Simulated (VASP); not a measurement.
# AcN (Pm-3m) in VASP: notebook

The runs below take AcN through single point, with PBE.

Everything below comes from runs of VASP 6.6.1. Logs are shortened: lines on timing, memory, paths and dates and some standing lists are left out, and cuts for length are marked.

### 1 The cell of the first run

The structure is cubic, space group Pm-3m (No. 221). Conventional cell: a = 3.314 Å, b = 3.314 Å, c = 3.314 Å, α = 90.00°, β = 90.00°, γ = 90.00°. Within 3.8 Å of Ac (site symmetry m-3m) lie 8 N at 2.87 Å and 6 Ac at 3.31 Å. Within 3.8 Å of N (site symmetry m-3m) lie 8 Ac at 2.87 Å and 6 N at 3.31 Å.

### 2 Single point, PBE (18.20 Å³/atom)

INCAR

```
PREC = Accurate ; ENCUT = 600
EDIFF = 1E-6 ; ISMEAR = 0
SIGMA = 0.05 ; LREAL = False
LASPH = True ; NELM = 200
ALGO = Normal ; ISIF = 2
LWAVE = False ; LCHARG = False
GGA = PE ; NBANDS = 15
GGA_COMPAT = False ; LMAXMIX = 6
```

KPOINTS

```
regular mesh
0
Gamma
  6 6 6
```

POSCAR

```
AcN
1.0
    3.3138280657      0.0000000000      0.0000000000
    0.0000000000      3.3138280657      0.0000000000
    0.0000000000      0.0000000000      3.3138280657
Ac N
1 1
Direct
    0.0000000000      0.0000000000      0.0000000000
    0.5000000000      0.5000000000      0.5000000000
```

Potentials or basis: VASP PAW PBE potentials, release 64 (Ac, N).

On the command line:

```sh
> cat potpaw_PBE.64/Ac/POTCAR potpaw_PBE.64/N/POTCAR > POTCAR
> mpirun -np 1 vasp_std > vasp.out
```

OUTCAR:

```text
PREC = Accurate
   ENCUT = 600
   EDIFF = 1E-6
   ISMEAR = 0
   LREAL = False
   LASPH = True
   NELM = 200
   ISIF = 2
   GGA = PE

 ion  position               nearest neighbor table
   1  0.000  0.000  0.000-
   2  0.500  0.500  0.500-

  LATTYP: Found a simple cubic cell.
 ALAT       =     3.3138280657

  Lattice vectors:

 A1 = (   3.3138280657,   0.0000000000,   0.0000000000)
 A2 = (   0.0000000000,   3.3138280657,   0.0000000000)
 A3 = (   0.0000000000,   0.0000000000,   3.3138280657)

Analysis of symmetry for initial positions (statically):
=====================================================================
 Subroutine PRICEL returns:
 Original cell was already a primitive cell.

 Routine SETGRP: Setting up the symmetry group for a
 simple cubic supercell.

 Subroutine GETGRP returns: Found 48 space group operations
 (whereof 48 operations were pure point group operations)
 out of a pool of 48 trial point group operations.

The static configuration has the point symmetry O_h .

Analysis of symmetry for dynamics (positions and initial velocities):
=====================================================================
 Subroutine PRICEL returns:
 Original cell was already a primitive cell.

 Routine SETGRP: Setting up the symmetry group for a
 simple cubic supercell.

 Subroutine GETGRP returns: Found 48 space group operations
 (whereof 48 operations were pure point group operations)
 out of a pool of 48 trial point group operations.

The dynamic configuration has the point symmetry O_h .

 Subroutine INISYM returns: Found 48 space group operations
 (whereof 48 operations are pure point group operations),
 and found     1 'primitive' translations

----------------------------------------------------------------------------------------

                                     Primitive cell

  volume of cell :      36.3907

  direct lattice vectors                    reciprocal lattice vectors
     3.313828066  0.000000000  0.000000000     0.301765807  0.000000000  0.000000000
     0.000000000  3.313828066  0.000000000     0.000000000  0.301765807  0.000000000
     0.000000000  0.000000000  3.313828066     0.000000000  0.000000000  0.301765807

  length of vectors
     3.313828066  3.313828066  3.313828066     0.301765807  0.301765807  0.301765807

  position of ions in fractional coordinates (direct lattice)
     0.000000000  0.000000000  0.000000000
     0.500000000  0.500000000  0.500000000

  ion indices of the primitive-cell ions
   primitive index   ion index
                 1           1
                 2           2

----------------------------------------------------------------------------------------

 KPOINTS: regular mesh

Automatic generation of k-mesh.
 Grid dimensions read from file:
 generate k-points for:    6    6    6

 Generating k-lattice:

  Cartesian coordinates                     Fractional coordinates (reciprocal lattice)
     0.050294301  0.000000000  0.000000000     0.166666667  0.000000000  0.000000000
     0.000000000  0.050294301  0.000000000     0.000000000  0.166666667  0.000000000
     0.000000000  0.000000000  0.050294301     0.000000000  0.000000000  0.166666667

  Length of vectors
     0.050294301  0.050294301  0.050294301

  Shift w.r.t. Gamma in fractional coordinates (k-lattice)
     0.000000000  0.000000000  0.000000000

 Subroutine IBZKPT returns following result:
 ===========================================

 Found     20 irreducible k-points:

 Following reciprocal coordinates:
            Coordinates               Weight
  0.000000  0.000000  0.000000      1.000000
  0.166667  0.000000  0.000000      6.000000
  0.333333  0.000000  0.000000      6.000000
  0.500000  0.000000  0.000000      3.000000
  0.166667  0.166667  0.000000     12.000000
  0.333333  0.166667  0.000000     24.000000
[... 12 lines left out ...]
  0.500000  0.500000  0.333333      6.000000
  0.500000  0.500000  0.500000      1.000000
   k-points           NKPTS =     20   k-points in BZ     NKDIM =     20   number of bands    NBANDS=     15
   number of dos      NEDOS =    301   number of ions     NIONS =      2
   total plane-waves  NPLWV =  21952
   dimension x,y,z NGX =    28 NGY =   28 NGZ =   28
   dimension x,y,z NGXF=    56 NGYF=   56 NGZF=   56
   ions per type =               1   1
   NGX,Y,Z   is equivalent  to a cutoff of  14.05, 14.05, 14.05 a.u.
   NGXF,Y,Z  is equivalent  to a cutoff of  28.09, 28.09, 28.09 a.u.
 SYSTEM =  unknown system
   PREC   = accura    normal or accurate (medium, high low for compatibility)
   ISTART =      0    job   : 0-new  1-cont  2-samecut
   ICHARG =      2    charge: 1-file 2-atom 10-const
   ISPIN  =      1    spin polarized calculation?
   LNONCOLLINEAR =      F non collinear calculations
   LSORBIT =      F    spin-orbit coupling
   LASPH  =      T    aspherical Exc in radial PAW
   ENCUT  =  600.0 eV  44.10 Ry    6.64 a.u.   6.62  6.62  6.62*2*pi/ulx,y,z
   NELM   =    200;   NELMIN=  2; NELMDL= -5     # of ELM steps
   EDIFF  = 0.1E-05   stopping-criterion for ELM
   LREAL  =      F    real-space projection
   EDIFFG = 0.1E-04   stopping-criterion for IOM
   NSW    =      0    number of steps for IOM
   IBRION =     -1    ionic relax: 0-MD 1-quasi-New 2-CG
   NFREE  =      0    steps in history (QN), initial steepest desc. (CG)
   ISIF   =      2    stress and relaxation
   ISYM   =      2    0-nonsym 1-usesym 2-fastsym
   POTIM  = 0.5000    time-step for ionic-motion
   TEBEG  =    0.0;   TEEND  =   0.0 temperature during run
   PSTRESS=    0.0 pullay stress
   NELECT =      16.0000    total number of electrons
   NUPDOWN=      -1.0000    fix difference up-down
   EMIN   =  10.00;   EMAX   =-10.00  energy-range for DOS
   EFERMI =   0.00;   METHOD = LEGACY
   ISMEAR =     0;   SIGMA  =   0.05  broadening in eV -4-tet -1-fermi 0-gaus
   EFERMI_NEDOS =   21; number of points for ismear=-14 and -15
   IALGO  =     38    algorithm
   IMIX   =      4    mixing-type and parameters
     AMIX     =   0.40;   BMIX     =  1.00
     AMIX_MAG =   1.60;   BMIX_MAG =  1.00
  volume/ion in A,a.u.               =      18.20       122.79
  Fermi-wavevector in a.u.,A,eV,Ry     =   1.244853  2.352432 21.084402  1.549660
  Thomas-Fermi vector in A             =   2.379102
   LORBIT       =      0    0 simple, 1 ext, 2 COOP (PROOUT), +10 PAW based schemes
   GGA     = PE    functional components
   LHFCALC =     F    Hartree Fock is set to
   AEXX    =    0.0000 exact exchange contribution
   IVDW    =     0    specifies the selected vdW correction
   LEPSILON=     F    determine dielectric tensor
   LRPA    =     F    only Hartree local field effects (RPA)
 non-spin polarized calculation
 Gauss-broadening in eV      SIGMA  =   0.05
  energy-cutoff  :      600.00
  volume of cell :       36.39
 maximum number of plane-waves:      1233
 NGX is ok and might be reduce to    28
   NGX = 13   NGY = 13   NGZ = 13

 number of electron      15.9999999 magnetization

 Free energy of the ion-electron system (eV)
  ---------------------------------------------------
  ext. energy  EPLUGINS =         0.00000000
  ---------------------------------------------------
  free energy    TOTEN  =       -13.35148091 eV

  energy without entropy =      -13.34954270  energy(sigma->0) =      -13.35051180

 E-fermi :   8.1410     XC(G=0): -11.4760

 val. band max:        8.1248024370   @ k =   0.1667   0.0000   0.0000
 cond. band min:       8.3867096139   @ k =   0.0000   0.0000   0.0000
 fundamental gap:      0.2619071769
 Fermi energy:         8.1409877854

 k-point     1 :       0.0000    0.0000    0.0000
  band No.  band energies     occupation
      1     -26.5355      2.00000
      2      -5.0391      2.00000
      3      -5.0391      2.00000
      4      -5.0391      2.00000
      5      -4.1787      2.00000
      6       7.8970      2.00000
      7       7.8970      2.00000
      8       8.3867      0.00000
      9       8.3867      0.00000
     10       8.3867      0.00000
     11      11.8619      0.00000
     12      13.8991      0.00000
     13      13.8991      0.00000
     14      13.8991      0.00000
     15      15.6737      0.00000

 k-point     2 :       0.1667    0.0000    0.0000
  band No.  band energies     occupation
      1     -26.4700      2.00000
      2      -6.4398      2.00000
      3      -4.9416      2.00000
      4      -4.9416      2.00000
      5      -3.2392      2.00000
      6       6.9574      2.00000
      7       8.1094      1.62768
      8       8.1248      1.35290
      9       8.1248      1.35290
     10       9.3635      0.00000
     11      13.3294      0.00000
     12      13.4429      0.00000
     13      13.8651      0.00000
     14      13.8651      0.00000
     15      15.4659      0.00000

 k-point     3 :       0.3333    0.0000    0.0000
  band No.  band energies     occupation
      1     -26.3346      2.00000
      2      -7.9613      2.00000
      3      -4.7373      2.00000
      4      -4.7373      2.00000
      5      -2.4342      2.00000
      6       5.2999      2.00000
      7       7.5607      2.00000
      8       7.5607      2.00000
      9       8.6545      0.00000
     10      11.9035      0.00000
     11      12.4370      0.00000
     12      14.0235      0.00000
     13      14.0235      0.00000
     14      14.8449      0.00000
     15      15.1554      0.00000
[... 271 lines left out ...]
 k-point    19 :       0.5000    0.5000    0.3333
  band No.  band energies     occupation
      1     -25.8222      2.00000
      2      -7.1032      2.00000
      3      -7.1032      2.00000
      4      -6.3981      2.00000
      5      -3.3636      2.00000
      6       4.9163      2.00000
      7       4.9163      2.00000
      8       4.9530      2.00000
      9      13.8026      0.00000
     10      14.2406      0.00000
     11      14.2406      0.00000
     12      14.2926      0.00000
     13      15.2127      0.00000
     14      15.2127      0.00000
     15      15.7795      0.00000

 k-point    20 :       0.5000    0.5000    0.5000
  band No.  band energies     occupation
      1     -25.7582      2.00000
      2      -6.9585      2.00000
      3      -6.9585      2.00000
      4      -6.9585      2.00000
      5      -3.1914      2.00000
      6       4.3004      2.00000
      7       4.3004      2.00000
      8       4.3004      2.00000
      9      14.3796      0.00000
     10      14.3796      0.00000
     11      14.3796      0.00000
     12      15.0887      0.00000
     13      15.7211      0.00000
     14      15.7233      0.00000
     15      15.7250      0.00000

------------------------ aborting loop because EDIFF is reached ----------------------------------------

  FORCE on cell =-STRESS in cart. coord.  units (eV):
  Direction    XX          YY          ZZ          XY          YZ          ZX
  --------------------------------------------------------------------------------------
  -------------------------------------------------------------------------------------
  Total       -0.3219926     -0.3219926     -0.3219926     -0.0000000     -0.0000000      0.0000000
  in kB      -14.1764207    -14.1764207    -14.1764207     -0.0000000     -0.0000000      0.0000000
  external PRESSURE =     -14.1764207 kB  Pullay stress =       0.0000000 kB

 VOLUME and BASIS-vectors are now :
 -----------------------------------------------------------------------------
  energy-cutoff  :      600.00
  volume of cell :       36.39
      direct lattice vectors                 reciprocal lattice vectors
     3.313828066  0.000000000  0.000000000     0.301765807  0.000000000  0.000000000
     0.000000000  3.313828066  0.000000000     0.000000000  0.301765807  0.000000000
     0.000000000  0.000000000  3.313828066     0.000000000  0.000000000  0.301765807

 POSITION                                       TOTAL-FORCE (eV/Angst)
 -----------------------------------------------------------------------------------
      0.00000      0.00000      0.00000         0.000000      0.000000      0.000000
      1.65691      1.65691      1.65691         0.000000      0.000000      0.000000
 -----------------------------------------------------------------------------------
    total drift:                                0.000000      0.000000      0.000000

  FREE ENERGIE OF THE ION-ELECTRON SYSTEM (eV)
  ---------------------------------------------------
  free  energy   TOTEN  =       -13.3514809100 eV

  energy  without entropy=      -13.3495426994  energy(sigma->0) =      -13.35051180
```

Wall time 44 s (1 thread of Intel Xeon 8259CL, shared host); peak memory 0.17 GiB.

What came out:

```yaml
Free_energy: -13.3515 eV
Pressure: -1.4 GPa
Band_gap_on_the_k_mesh: zero (bands 8 and 9 overlap by 0.26 eV)
```

Caveat: spin-orbit coupling is left out, which moves the levels of the heavy elements.

### 3 Single point, PBE (17.96 Å³/atom)

This run uses another cell than the first one, of 17.96 Å³/atom.

INCAR

```
PREC = Accurate
ENCUT = 600
EDIFF = 1E-6
ISMEAR = 0
SIGMA = 0.05
LREAL = F
LASPH = T
NELM = 200
ALGO = Normal
ISIF = 2
LWAVE = F
LCHARG = F
GGA = PE
NBANDS = 15
GGA_COMPAT = F
LMAXMIX = 6
```

KPOINTS

```
Automatic mesh
0
Gamma
  6 6 6
```

POSCAR

```
AcN
1.0
    3.2993999935      0.0000000000      0.0000000000
    0.0000000000      3.2993999935      0.0000000000
    0.0000000000      0.0000000000      3.2993999935
Ac N
1 1
Direct
    0.0000000000      0.0000000000      0.0000000000
    0.5000000000      0.5000000000      0.5000000000
```

Potentials or basis: VASP PAW PBE potentials, release 64 (Ac, N).

On the command line:

```sh
> cat potpaw_PBE.64/Ac/POTCAR potpaw_PBE.64/N/POTCAR > POTCAR
> mpirun -np 1 vasp_std > vasp.out
```

It took 42 s on 1 thread of Intel Xeon 8259CL, shared host; peak memory 0.17 GiB.

The run converged. Its results:

- Free energy: -13.3533 eV
- Pressure: -0.1 GPa
- Band gap on the k mesh: zero (bands 8 and 9 overlap by 0.27 eV)

Levels at points of the mesh, in eV from the Fermi level:
```csv
k point,band 5,band 6,band 7,band 8,band 9,band 10,band 11,band 12
"(0.00, 0.00, 0.00)",-12.35,-0.25,-0.25,0.25,0.25,0.25,3.88,5.79
"(0.50, 0.00, 0.00)",-10.21,-3.56,-0.90,-0.90,0.92,3.68,5.21,6.12
"(0.50, 0.50, 0.00)",-11.99,-0.80,-0.80,-0.24,1.49,2.83,5.33,5.33
"(0.50, 0.50, 0.50)",-11.36,-3.90,-3.90,-3.90,6.30,6.30,6.30,7.02
```

Caveat: spin-orbit coupling is left out, which moves the levels of the heavy elements.

(Continued in part 2 of 2.)
